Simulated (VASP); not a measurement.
Computed with r2SCAN meta-GGA, VASP's PBE PAW potentials (set 64) (plane waves; VASP).

Input for VASP

KPOINTS_OPT:
```
k-points along high-symmetry lines
10
Line-mode
Reciprocal
  0.000000   0.000000   0.000000 ! GAMMA
  0.500000   0.000000   0.500000 ! X

  0.500000   0.000000   0.500000 ! X
  0.625000   0.250000   0.625000 ! U

  0.375000   0.375000   0.750000 ! K
  0.000000   0.000000   0.000000 ! GAMMA

  0.000000   0.000000   0.000000 ! GAMMA
  0.500000   0.500000   0.500000 ! L

  0.500000   0.500000   0.500000 ! L
  0.500000   0.250000   0.750000 ! W

  0.500000   0.250000   0.750000 ! W
  0.500000   0.000000   0.500000 ! X
```

### INCAR
```
! general
SYSTEM  = Yb
PREC    = Accurate
ENCUT   = 520
LREAL   = .FALSE.
LASPH   = .TRUE.

! electronic loop
EDIFF   = 1E-7
NELM    = 100
ALGO    = Normal
LMAXMIX = 6
LMIXTAU = .TRUE.

! smearing
ISMEAR  = -5

! functional
METAGGA = R2SCAN

! ions
ISIF    = 2

! output
LWAVE   = .FALSE.
LCHARG  = .FALSE.
LORBIT  = 11
NEDOS   = 601
```

KPOINTS:
```
Automatic mesh
0
Gamma
13 13 13
0 0 0
```

### POSCAR
```
Yb
1
    0.0000000000     2.6917266125     2.6917266125
    2.6917266125     0.0000000000     2.6917266125
    2.6917266125     2.6917266125    -0.0000000000
Yb
1
Direct
  1.0000000000   0.0000000000   1.0000000000
```

POTCAR, in this order: Yb_2 (PBE.64 set). Program: vasp_std.

Question: What will the output report for the number of irreducible k-points (NKPTS), largest plane-wave count, number of space-group operations, FFT grid (NGX, NGY, NGZ)?

Answer: 
| Item | Value |
|---|---|
| number of irreducible k-points (NKPTS) | 84 |
| largest plane-wave count | 1067 |
| number of space-group operations | 48 |
| FFT grid (NGX, NGY, NGZ) | 28 × 28 × 28 |

The compound is Yb in the fcc structure. It was relaxed first, which changed the volume by -5 %. The 4f electrons are frozen in the core of the lanthanide potential, so the filled 4f levels of divalent Yb are missing from the bands.
